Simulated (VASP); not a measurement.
Given:

```
CELL_PARAMETERS angstrom
      3.55451     0.00000     0.00000
     -1.77726     3.07830     0.00000
      0.00000     0.00000    21.06371
ATOMIC_POSITIONS crystal
  Te 0.33333 0.66667 0.58589
  Te 0.33333 0.66667 0.41411
  Mo 0.66667 0.33333 0.50000
```

Method: PBE GGA, VASP's PBE PAW potentials (set 64) (plane waves; VASP). Numerical set-up: PREC = Normal, 400 eV cut-off, 12×12×1 Γ-centred mesh, Gaussian smearing of 0.050 eV, potentials Te Mo_sv.

Problem. What does the run give for the energy per atom (σ→0)?

Solution. 
```yaml
energy per atom (σ→0): -6.008 eV/atom
```

The cell is a sheet with vacuum, built from MoTe2 (2H layered).
